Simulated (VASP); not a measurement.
# PF₃: screened Coulomb integrals of an active space by constrained RPA

PF₃, molecule in box, 4 atoms in the cell. PBE, constrained RPA for the effective Coulomb interaction; PAW potentials F_GW, P_GW (PBE set).

Room added around the molecule (Å): 8; Target states: HOMO-1 to LUMO+1; Empty bands asked for: 278; Cutoff of the response function (eV): 80.

## Input

INCAR.step1:
```
ENCUT = 490
PREC = Accurate
ISMEAR = -1
SIGMA = 0.02
LASPH = T
EDIFF = 1E-7
GGA = PE
ALGO = Normal
NELM = 150
LWAVE = T
LCHARG = F
```

INCAR.step2, as INCAR.step1 but for:
```
- NELM = 150
+ NELM = 40
+ NELMIN = 12
+ NBANDS = 291
+ LOPTICS = T
```

INCAR.step3:
```
SYSTEM = PF3
ENCUT = 490 ; PREC = Accurate
ISMEAR = -1 ; SIGMA = 0.02
LASPH = .TRUE. ; GGA = PE
ALGO = CRPA ; NBANDS = 292
ENCUTGW = 80 ; PRECFOCK = Fast
LOCALIZED_BASIS = BLOCH ; LWAVE = .FALSE.
LCHARG = .FALSE. ; NCRPA_BANDS = 12 13 14 15
NTARGET_STATES = 12 13 14 15
```

KPOINTS:
```
k-points
0
Gamma
  1 1 1
```

POSCAR:
```
PF3
1.0
    9.9000000000      0.0000000000      0.0000000000
    0.0000000000      9.7400000000      0.0000000000
    0.0000000000      0.0000000000      9.6000000000
F P
3 1
Direct
    0.5957727300      0.4140092400      0.5835677100
    0.4042272700      0.4105903500      0.4365468800
    0.5645202100      0.5894096500      0.4164322900
    0.4814393900      0.5143993800      0.5333385400
```

Commands (each step's output is kept before the next begins):
```
cat potpaw_PBE.64/F_GW/POTCAR potpaw_PBE.64/P_GW/POTCAR > POTCAR
cp INCAR.step1 INCAR
mpirun -np 4 vasp_std > vasp.out
cp INCAR.step2 INCAR
mpirun -np 4 vasp_std > vasp.out
cp INCAR.step3 INCAR
mpirun -np 4 vasp_std > vasp.out
```

## Result

- Screened Coulomb integral, mean over all pairs of target states (eV): 7.85
- Bare Coulomb integral, mean over all pairs (eV): 9.19
- Screened exchange between different states, mean (eV): 0.49
- Bare exchange between different states, mean (eV): 0.75

Target levels:

| Band | Energy (eV) | Occupation |
|---|---|---|
| 12 | -10.02 | 1.00 |
| 13 | -7.40 | 1.00 |
| 14 | -0.91 | 0.00 |
| 15 | -0.91 | 0.00 |

Screened density-density integrals (eV):

| Band | 12 | 13 | 14 | 15 |
|---|---|---|---|---|
| 12 | 9.75 | 7.75 | 7.18 | 7.19 |
| 13 | 7.75 | 9.25 | 8.01 | 8.02 |
| 14 | 7.18 | 8.01 | 7.93 | 7.21 |
| 15 | 7.19 | 8.02 | 7.21 | 7.96 |

Screened exchange integrals (eV):

| Band | 12 | 13 | 14 | 15 |
|---|---|---|---|---|
| 12 | 9.75 | 0.16 | 0.27 | 0.28 |
| 13 | 0.16 | 9.25 | 0.94 | 0.95 |
| 14 | 0.27 | 0.94 | 7.93 | 0.37 |
| 15 | 0.28 | 0.95 | 0.37 | 7.96 |

Bare density-density integrals (eV):

| Band | 12 | 13 | 14 | 15 |
|---|---|---|---|---|
| 12 | 12.64 | 8.82 | 7.88 | 7.89 |
| 13 | 8.82 | 11.41 | 9.57 | 9.58 |
| 14 | 7.88 | 9.57 | 9.34 | 8.39 |
| 15 | 7.89 | 9.58 | 8.39 | 9.37 |

VASP 6.6.1 took 100 s on 4 cores (Intel Xeon Platinum 8488C (Sapphire Rapids)), a shared host.
